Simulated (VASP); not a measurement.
```yaml
crystal:
  lattice:
    - [-3.46143, 3.46143, 3.46143]
    - [3.46143, -3.46143, 3.46143]
    - [3.46143, 3.46143, -3.46143]
  atoms:
    - { symbol: Zr, position: [0.87500, 0.12500, 0.75000] }
    - { symbol: Zr, position: [0.62500, 0.37500, 0.25000] }
    - { symbol: Zr, position: [0.75000, 0.87500, 0.12500] }
    - { symbol: Zr, position: [0.25000, 0.62500, 0.37500] }
    - { symbol: Zr, position: [0.12500, 0.75000, 0.87500] }
    - { symbol: Zr, position: [0.37500, 0.25000, 0.62500] }
    - { symbol: N, position: [0.63032, 0.63032, 0.63032] }
    - { symbol: N, position: [0.36968, 0.50000, 0.00000] }
    - { symbol: N, position: [0.50000, 0.00000, 0.86968] }
    - { symbol: N, position: [0.00000, 0.36968, 0.50000] }
    - { symbol: N, position: [0.86968, 0.50000, 0.00000] }
    - { symbol: N, position: [0.13032, 0.13032, 0.13032] }
    - { symbol: N, position: [0.00000, 0.86968, 0.50000] }
    - { symbol: N, position: [0.50000, 0.00000, 0.36968] }
```

Level of theory: PBEsol GGA, VASP's PBE PAW potentials (set 64) (plane waves; VASP). Run with LREAL = Auto, 400 eV cut-off, 4×4×4 Γ-centred mesh, Gaussian smearing of 0.010 eV, potentials Zr_sv N.

At this cut-off the stress carries a Pulay error, which pulls relaxed volumes low.

Q: Give the stress tensor in GPa (positive for a compressed cell).

A: 
```
-23.06    0.00    0.00
  0.00  -23.06    0.00
  0.00    0.00  -23.06
```
The pressure is its mean diagonal, -23.06 GPa.

The structure comes from a computed database's Zr3N4 entry; how it stands against other phases isn't given here. The cell was not relaxed at this level.
